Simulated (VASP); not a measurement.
# CoGe (P4/mmm) in VASP: a series of runs

CoGe is run at these levels: PBEsol; tasks: single point.

Program: VASP 6.6.1. These are calculated values, not measurements. Logs are shortened: lines on timing, memory, paths and dates and some standing lists are left out, and cuts for length are marked.

### Step 1. The cell of the first run

Symmetry: P4/mmm, No. 123, tetragonal system. The conventional cell has a = 2.862 Å, b = 2.862 Å, c = 2.892 Å, α = 90.00°, β = 90.00°, γ = 90.00°. Within 3.3 Å of Co (site symmetry 4/mmm) lie 8 Ge at 2.49 Å and 6 Co at 2.86 to 2.89 Å. Ge (site symmetry 4/mmm) has 8 Co at 2.49 Å and 6 Ge at 2.86 to 2.89 Å within 3.3 Å.

### Step 2. Single point, PBEsol, collinear spin, ferromagnetic start

INCAR

```
ALGO = Normal
EDIFF = 1E-6
ENCUT = 520
GGA = PS
ISIF = 2
ISMEAR = 0
ISPIN = 2
LASPH = T
LCHARG = T
LELF = T
LMAXMIX = 4
LORBIT = 11
LREAL = F
LVHAR = T
LWAVE = F
MAGMOM = 2.51 0.4
NBANDS = 22
NELM = 150
NUPDOWN = 3.0
PREC = Accurate
SIGMA = 0.1
```

KPOINTS

```
k-points
0
Gamma
  14 14 14
```

POSCAR

```
CoGe
1.0
    2.8616934354      0.0000000000      0.0000000000
    0.0000000000      2.8616934354      0.0000000000
    0.0000000000      0.0000000000      2.8919110618
Co Ge
1 1
Direct
    0.0000000000      0.0000000000      0.0000000000
    0.5000000000      0.5000000000      0.5000000000
```

Potentials or basis: VASP PAW PBE potentials, release 64 (Co, Ge_d).

On the command line:

```console
> cat potpaw_PBE.64/Co/POTCAR potpaw_PBE.64/Ge_d/POTCAR > POTCAR
> mpirun -np 1 vasp_std > vasp.out
```

OUTCAR:

```text
EDIFF = 1E-6
   ENCUT = 520
   GGA = PS
   ISIF = 2
   ISMEAR = 0
   ISPIN = 2
   LASPH = T
   LORBIT = 11
   LREAL = F
   NELM = 150
   NUPDOWN = 3.0
   PREC = Accurate

 ion  position               nearest neighbor table
   1  0.000  0.000  0.000-   2 2.49   2 2.49   2 2.49   2 2.49   2 2.49   2 2.49   2 2.49   2 2.49

   2  0.500  0.500  0.500-   1 2.49   1 2.49   1 2.49   1 2.49   1 2.49   1 2.49   1 2.49   1 2.49

  LATTYP: Found a simple tetragonal cell.
 ALAT       =     2.8616934354
 C/A-ratio  =     1.0105593513

  Lattice vectors:

 A1 = (   2.8616934354,   0.0000000000,   0.0000000000)
 A2 = (   0.0000000000,   2.8616934354,   0.0000000000)
 A3 = (   0.0000000000,   0.0000000000,   2.8919110618)

Analysis of symmetry for initial positions (statically):
=====================================================================
 Subroutine PRICEL returns:
 Original cell was already a primitive cell.

 Routine SETGRP: Setting up the symmetry group for a
 simple tetragonal supercell.

 Subroutine GETGRP returns: Found 16 space group operations
 (whereof 16 operations were pure point group operations)
 out of a pool of 16 trial point group operations.

The static configuration has the point symmetry D_4h.

Analysis of symmetry for dynamics (positions and initial velocities):
=====================================================================
 Subroutine PRICEL returns:
 Original cell was already a primitive cell.

 Routine SETGRP: Setting up the symmetry group for a
 simple tetragonal supercell.

 Subroutine GETGRP returns: Found 16 space group operations
 (whereof 16 operations were pure point group operations)
 out of a pool of 16 trial point group operations.

The dynamic configuration has the point symmetry D_4h.

Analysis of structural, dynamic, and magnetic symmetry:
=====================================================================
 Subroutine PRICEL returns:
 Original cell was already a primitive cell.

 Routine SETGRP: Setting up the symmetry group for a
 simple tetragonal supercell.

 Subroutine GETGRP returns: Found 16 space group operations
 (whereof 16 operations were pure point group operations)
 out of a pool of 16 trial point group operations.

The overall configuration has the point symmetry D_4h.

 Subroutine INISYM returns: Found 16 space group operations
 (whereof 16 operations are pure point group operations),
 and found     1 'primitive' translations

----------------------------------------------------------------------------------------

                                     Primitive cell

  volume of cell :      23.6827

  direct lattice vectors                    reciprocal lattice vectors
     2.861693435  0.000000000  0.000000000     0.349443441  0.000000000  0.000000000
     0.000000000  2.861693435  0.000000000     0.000000000  0.349443441  0.000000000
     0.000000000  0.000000000  2.891911062     0.000000000  0.000000000  0.345792100

  length of vectors
     2.861693435  2.861693435  2.891911062     0.349443441  0.349443441  0.345792100

  position of ions in fractional coordinates (direct lattice)
     0.000000000  0.000000000  0.000000000
     0.500000000  0.500000000  0.500000000

  ion indices of the primitive-cell ions
   primitive index   ion index
                 1           1
                 2           2

----------------------------------------------------------------------------------------

 KPOINTS: k-points

Automatic generation of k-mesh.
 Grid dimensions read from file:
 generate k-points for:   14   14   14

 Generating k-lattice:

  Cartesian coordinates                     Fractional coordinates (reciprocal lattice)
     0.024960246  0.000000000  0.000000000     0.071428571  0.000000000  0.000000000
     0.000000000  0.024960246  0.000000000     0.000000000  0.071428571  0.000000000
     0.000000000  0.000000000  0.024699436     0.000000000  0.000000000  0.071428571

  Length of vectors
     0.024960246  0.024960246  0.024699436

  Shift w.r.t. Gamma in fractional coordinates (k-lattice)
     0.000000000  0.000000000  0.000000000

 Subroutine IBZKPT returns following result:
 ===========================================

 Found    288 irreducible k-points:

 Following reciprocal coordinates:
            Coordinates               Weight
  0.000000  0.000000  0.000000      1.000000
  0.071429  0.000000  0.000000      4.000000
  0.142857  0.000000  0.000000      4.000000
  0.214286  0.000000  0.000000      4.000000
  0.285714  0.000000  0.000000      4.000000
  0.357143  0.000000  0.000000      4.000000
[... 16 lines left out ...]
  0.285714  0.214286  0.000000      8.000000
  0.357143  0.214286  0.000000      8.000000
 [... further k-points ...]
   k-points           NKPTS =    288   k-points in BZ     NKDIM =    288   number of bands    NBANDS=     22
   number of dos      NEDOS =    301   number of ions     NIONS =      2
   total plane-waves  NPLWV =  13824
   dimension x,y,z NGX =    24 NGY =   24 NGZ =   24
   dimension x,y,z NGXF=    48 NGYF=   48 NGZF=   48
   ions per type =               1   1
   NGX,Y,Z   is equivalent  to a cutoff of  13.94, 13.94, 13.80 a.u.
   NGXF,Y,Z  is equivalent  to a cutoff of  27.88, 27.88, 27.59 a.u.
 SYSTEM =  unknown system
   PREC   = accura    normal or accurate (medium, high low for compatibility)
   ISTART =      0    job   : 0-new  1-cont  2-samecut
   ICHARG =      2    charge: 1-file 2-atom 10-const
   ISPIN  =      2    spin polarized calculation?
   LNONCOLLINEAR =      F non collinear calculations
   LSORBIT =      F    spin-orbit coupling
   LASPH  =      T    aspherical Exc in radial PAW
   ENCUT  =  520.0 eV  38.22 Ry    6.18 a.u.   5.32  5.32  5.38*2*pi/ulx,y,z
   NELM   =    150;   NELMIN=  2; NELMDL= -5     # of ELM steps
   EDIFF  = 0.1E-05   stopping-criterion for ELM
   LREAL  =      F    real-space projection
   EDIFFG = 0.1E-04   stopping-criterion for IOM
   NSW    =      0    number of steps for IOM
   IBRION =     -1    ionic relax: 0-MD 1-quasi-New 2-CG
   NFREE  =      0    steps in history (QN), initial steepest desc. (CG)
   ISIF   =      2    stress and relaxation
   ISYM   =      2    0-nonsym 1-usesym 2-fastsym
   POTIM  = 0.5000    time-step for ionic-motion
   TEBEG  =    0.0;   TEEND  =   0.0 temperature during run
   PSTRESS=    0.0 pullay stress
   NELECT =      23.0000    total number of electrons
   NUPDOWN=       3.0000    fix difference up-down
   EMIN   =  10.00;   EMAX   =-10.00  energy-range for DOS
   EFERMI =   0.00;   METHOD = LEGACY
   ISMEAR =     0;   SIGMA  =   0.10  broadening in eV -4-tet -1-fermi 0-gaus
   EFERMI_NEDOS =   21; number of points for ismear=-14 and -15
   IALGO  =     38    algorithm
   IMIX   =      4    mixing-type and parameters
     AMIX     =   0.40;   BMIX     =  1.00
     AMIX_MAG =   1.60;   BMIX_MAG =  1.00
  volume/ion in A,a.u.               =      11.84        79.91
  Fermi-wavevector in a.u.,A,eV,Ry     =   1.621214  3.063651 35.760674  2.628335
  Thomas-Fermi vector in A             =   2.715027
   LORBIT       =     11    0 simple, 1 ext, 2 COOP (PROOUT), +10 PAW based schemes
   GGA     = PS    functional components
   LHFCALC =     F    Hartree Fock is set to
   AEXX    =    0.0000 exact exchange contribution
   IVDW    =     0    specifies the selected vdW correction
   LEPSILON=     F    determine dielectric tensor
   LRPA    =     F    only Hartree local field effects (RPA)
 spin polarized calculation
 Gauss-broadening in eV      SIGMA  =   0.10
  energy-cutoff  :      520.00
  volume of cell :       23.68
 maximum number of plane-waves:       655
 NGX is ok and might be reduce to    24
   NGX = 11   NGY = 11   NGZ = 11

 number of electron      22.9999995 magnetization       2.9999914

 Free energy of the ion-electron system (eV)
  ---------------------------------------------------
  ext. energy  EPLUGINS =         0.00000000
  ---------------------------------------------------
  free energy    TOTEN  =       -10.55459500 eV

  energy without entropy =      -10.53931360  energy(sigma->0) =      -10.54695430

 E-fermi :   9.6939     XC(G=0): -13.5435

 val. band max:       13.4605572780   @ k =   0.4286   0.2143   0.1429
 cond. band min:       9.6945799278   @ k =   0.5000   0.2143   0.1429
 fundamental gap:     -3.7659773502
 Fermi energy:        13.4648442000

 spin component 1

 k-point     1 :       0.0000    0.0000    0.0000
  band No.  band energies     occupation
      1     -13.2825      1.00000
      2     -13.2733      1.00000
      3     -13.1360      1.00000
      4     -13.1360      1.00000
      5     -13.1351      1.00000
      6      -3.3859      1.00000
[... 14 lines left out ...]
     21      33.4020      0.00000
     22      33.6437      0.00000
[... 552 lines left out ...]
  band No.  band energies     occupation
      1     -13.2280      1.00000
      2     -13.2018      1.00000
      3     -13.1740      1.00000
      4     -13.1508      1.00000
      5     -13.1381      1.00000
      6      -0.3812      1.00000
[... 14 lines left out ...]
     21      31.1774      0.00000
     22      32.7642      0.00000

 [... further k-points ...]

 spin component 2

 k-point     1 :       0.0000    0.0000    0.0000
  band No.  band energies     occupation
      1     -13.1636      1.00000
      2     -13.1542      1.00000
      3     -13.0142      1.00000
      4     -13.0142      1.00000
      5     -13.0141      1.00000
      6      -2.7367      1.00000
[... 14 lines left out ...]
     21      34.2795      0.00000
     22      34.5113      0.00000
[... 552 lines left out ...]
  band No.  band energies     occupation
      1     -13.1109      1.00000
      2     -13.0774      1.00000
      3     -13.0504      1.00000
      4     -13.0285      1.00000
      5     -13.0246      1.00000
      6       0.2761      1.00000
[... 14 lines left out ...]
     21      31.8851      0.00000
     22      33.5442      0.00000

 [... further k-points ...]

------------------------ aborting loop because EDIFF is reached ----------------------------------------

  FORCE on cell =-STRESS in cart. coord.  units (eV):
  Direction    XX          YY          ZZ          XY          YZ          ZX
  --------------------------------------------------------------------------------------
  -------------------------------------------------------------------------------------
  Total        5.2122777      5.2122777      5.3995360      0.0000000      0.0000000     -0.0000000
  in kB      352.6200296    352.6200296    365.2883963      0.0000000      0.0000000     -0.0000000
  external PRESSURE =     356.8428185 kB  Pullay stress =       0.0000000 kB

 VOLUME and BASIS-vectors are now :
 -----------------------------------------------------------------------------
  energy-cutoff  :      520.00
  volume of cell :       23.68
      direct lattice vectors                 reciprocal lattice vectors
     2.861693435  0.000000000  0.000000000     0.349443441  0.000000000  0.000000000
     0.000000000  2.861693435  0.000000000     0.000000000  0.349443441  0.000000000
     0.000000000  0.000000000  2.891911062     0.000000000  0.000000000  0.345792100

 POSITION                                       TOTAL-FORCE (eV/Angst)
 -----------------------------------------------------------------------------------
      0.00000      0.00000      0.00000         0.000000      0.000000      0.000000
      1.43085      1.43085      1.44596         0.000000      0.000000      0.000000
 -----------------------------------------------------------------------------------
    total drift:                                0.000000      0.000000     -0.000000

  FREE ENERGIE OF THE ION-ELECTRON SYSTEM (eV)
  ---------------------------------------------------
  free  energy   TOTEN  =       -10.5545949989 eV

  energy  without entropy=      -10.5393135989  energy(sigma->0) =      -10.54695430

 total charge

# of ion       s       p       d       tot
------------------------------------------
    1        0.467   0.540   7.267   8.275
    2        1.175   1.283  10.136  12.594
--------------------------------------------------
tot          1.642   1.823  17.403  20.869

 magnetization (x)

# of ion       s       p       d       tot
------------------------------------------
    1        0.095   0.127   2.106   2.328
    2        0.168   0.221   0.053   0.442
--------------------------------------------------
tot          0.263   0.348   2.159   2.770
```

Wall time 83 s (1 thread of Intel Xeon 6975P-C (Granite Rapids), shared host); peak memory 0.33 GiB.

What came out:

```yaml
Free_energy: -10.5546 eV
Pressure: 35.7 GPa
Net_moment: 3.00 μB per cell
Site_moments: Co +2.33; Ge +0.44 μB
Valence_electrons_inside_the_program's_atomic_spheres: Co 8.28; Ge 12.59
```

Caveat: the cell stands under pressure; the PAW data sets were made with another functional, which shifts forces and pressure a little; the total moment is fixed, so each spin has its own Fermi level and the state may be an excited one.

### Step 3. Single point, PBEsol, collinear spin, antiferromagnetic start

INCAR

```
SYSTEM = CoGe
PREC = Accurate
ENCUT = 520
EDIFF = 1E-6
ISMEAR = 0
SIGMA = 0.1
LREAL = .False.
LASPH = .True.
NELM = 150
ALGO = Normal
ISIF = 2
LWAVE = .False.
LCHARG = .False.
ISPIN = 2
MAGMOM = 2 -2 0 0
LORBIT = 11
LMAXMIX = 4
GGA = PS
NBANDS = 35
```

KPOINTS

```
regular mesh
0
Gamma
  14 14 7
  0 0 0
```

POSCAR

```
CoGe
1.0
    2.8317475769      0.0000000000      0.0000000000
    0.0000000000      2.8317475769      0.0000000000
    0.0000000000      0.0000000000      5.9355386293
Co Ge
2 2
Direct
    1.0000000000      0.0000000000      0.0000000000
    1.0000000000      0.0000000000      0.5000000000
    0.5000000000      0.5000000000      0.2500000000
    0.5000000000      0.5000000000      0.7500000000
```

Potentials or basis: VASP PAW PBE potentials, release 64 (Co, Ge_d).

On the command line:

```console
> cat potpaw_PBE.64/Co/POTCAR potpaw_PBE.64/Ge_d/POTCAR > POTCAR
> mpirun -np 1 vasp_std > vasp.out
```

It took 11 min on 1 thread of Intel Xeon 8259CL, shared host; peak memory 0.45 GiB.

The run converged. Its results:

* Free energy: -25.7542 eV
* Pressure: 0.1 GPa
* Band gap on the k mesh: zero (filled and empty bands overlap)
* Net moment: 0.00 μB per cell
* Site moments: Co +0.46, -0.46; Ge +0.00 μB
* Valence electrons inside the program's atomic spheres: Co 8.42; Ge 12.47

Levels at points of the mesh, in eV from the Fermi level:
Spin up:
```
           k point  band 20  band 21  band 22  band 23  band 24  band 25  band 26  band 27
(0.00, 0.00, 0.00)    -1.06    -1.06    -0.79    -0.42     1.86     3.39     3.39     7.91
(0.50, 0.00, 0.00)    -1.59    -1.58    -0.97    -0.63     0.04     0.85     2.17     7.25
(0.50, 0.50, 0.00)    -1.78    -0.75    -0.45    -0.02     0.88     2.47     2.53     2.53
```
Spin down:
| k point | band 21 | band 22 | band 23 | band 24 | band 25 | band 26 |
| --- | --- | --- | --- | --- | --- | --- |
| (0.00, 0.00, 0.00) | -1.06 | -0.79 | -0.42 | 1.86 | 3.39 | 3.39 |
| (0.50, 0.00, 0.00) | -1.58 | -0.97 | -0.63 | 0.04 | 0.85 | 2.17 |
| (0.50, 0.50, 0.00) | -0.75 | -0.45 | -0.02 | 0.88 | 2.47 | 2.53 |

Caveat: the antiferromagnetic order is the one typed at the start, and another may lie lower; the PAW data sets were made with another functional, which shifts forces and pressure a little.
